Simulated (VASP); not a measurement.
All values below come from PBEsol GGA, VASP's PBE PAW potentials (set 64) (plane waves; VASP).

VASP ran on this input.

File KPOINTS:
```
k-points along high-symmetry lines
15
Line-mode
Reciprocal
  0.000000   0.000000   0.000000 ! GAMMA
  0.500000   0.000000   0.500000 ! X

  0.500000   0.000000   0.500000 ! X
  0.625000   0.250000   0.625000 ! U

  0.375000   0.375000   0.750000 ! K
  0.000000   0.000000   0.000000 ! GAMMA

  0.000000   0.000000   0.000000 ! GAMMA
  0.500000   0.500000   0.500000 ! L

  0.500000   0.500000   0.500000 ! L
  0.500000   0.250000   0.750000 ! W

  0.500000   0.250000   0.750000 ! W
  0.500000   0.000000   0.500000 ! X
```

### INCAR
```
! general
SYSTEM =LaSe
PREC   =Accurate
ENCUT  =400
LREAL  =.False.
LASPH  =.True.
ICHARG =11

! electronic loop
EDIFF  =1E-7
NELM   =100
ALGO   =Normal
LMAXMIX=6

! smearing
ISMEAR =0
SIGMA  =0.05

! functional
GGA    =PS

! output
LWAVE  =.False.
LCHARG =.False.
LORBIT =11
```

**POSCAR**
```
LaSe
1
   -0.0000000000     3.0091579080     3.0091579080
    3.0091579080     0.0000000000     3.0091579080
    3.0091579080     3.0091579080     0.0000000000
La Se
1 1
Direct
  0.0000000000   0.0000000000   0.0000000000
  0.5000000000   0.5000000000   0.5000000000
```

POTCAR, in this order: La Se (PBE.64 set). Program: vasp_std. Read from the step before: CHGCAR.

The run wrote:

**OSZICAR**
```
       N       E                     dE             d eps       ncg     rms          rms(c)
DAV:   1     0.145804299477E+03    0.14580E+03   -0.50907E+03  2160   0.142E+03
DAV:   2     0.460698061930E+01   -0.14120E+03   -0.13881E+03  3064   0.257E+02
DAV:   3    -0.111050064097E+02   -0.15712E+02   -0.14931E+02  3376   0.115E+02
DAV:   4    -0.119611188625E+02   -0.85611E+00   -0.78133E+00  3668   0.242E+01
DAV:   5    -0.120277770461E+02   -0.66658E-01   -0.65643E-01  3544   0.567E+00
DAV:   6    -0.120320425258E+02   -0.42655E-02   -0.42331E-02  3676   0.149E+00
DAV:   7    -0.120323734932E+02   -0.33097E-03   -0.32553E-03  3484   0.392E-01
DAV:   8    -0.120324127340E+02   -0.39241E-04   -0.38514E-04  3712   0.110E-01
DAV:   9    -0.120324188559E+02   -0.61219E-05   -0.60588E-05  3468   0.306E-02
DAV:  10    -0.120324202127E+02   -0.13568E-05   -0.13497E-05  3168   0.950E-03
DAV:  11    -0.120324205633E+02   -0.35058E-06   -0.35044E-06  2176   0.308E-03
DAV:  12    -0.120324206620E+02   -0.98729E-07   -0.98714E-07  2144   0.185E-03
   1 F= -.12032421E+02 E0= -.12030925E+02  d E =-.299215E-02
```

### OUTCAR
```
 val. band max:        8.0760693803   @ k =   0.1071   0.1071   0.2143

 cond. band min:       8.1010558238   @ k =   0.0536   0.0536   0.1071



 k-point     1 :       0.0000    0.0000    0.0000
  band No.  band energies     occupation
      1     -25.0832      2.00000
      2      -8.6659      2.00000
      3      -8.6659      2.00000
      4      -8.6659      2.00000
      5      -6.0879      2.00000
      6       5.1581      2.00000
      7       5.1581      2.00000
      8       5.1581      2.00000
      9       8.1560      0.06157
     10       8.1560      0.06156
     11       8.1561      0.06146
     12       9.1006      0.00000

 k-point     2 :       0.0357    0.0000    0.0357
  band No.  band energies     occupation
      1     -25.0822      2.00000
      2      -8.6877      2.00000
      3      -8.6687      2.00000
      4      -8.6687      2.00000
      5      -6.0567      2.00000
      6       5.0243      2.00000
      7       5.1438      2.00000
      8       5.1438      2.00000
      9       8.1049      0.67255
     10       8.2050      0.00113
     11       8.2050      0.00113
     12       9.1123      0.00000

 k-point     3 :       0.0714    0.0000    0.0714
  band No.  band energies     occupation
      1     -25.0795      2.00000
      2      -8.7477      2.00000
      3      -8.6771      2.00000
      4      -8.6771      2.00000
      5      -5.9707      2.00000
      6       4.6925      2.00000
      7       5.1055      2.00000
      8       5.1055      2.00000
      9       7.9688      1.99939
     10       8.3449      0.00000
     11       8.3449      0.00000
     12       9.1257      0.00000

 k-point     4 :       0.1071    0.0000    0.1071
  band No.  band energies     occupation
      1     -25.0750      2.00000
      2      -8.8325      2.00000
      3      -8.6906      2.00000
      4      -8.6906      2.00000
      5      -5.8497      2.00000
      6       4.2868      2.00000
      7       5.0535      2.00000
...
```

The density is held fixed in this step, so its total energy and stress have no physical meaning.

The structure was generated: LaSe was put into the rock salt type (Fm-3m), which need not be its known phase. It was relaxed first, which changed the volume by -38 %. The electron count is odd and the run is not spin-polarised, which forces a metal.
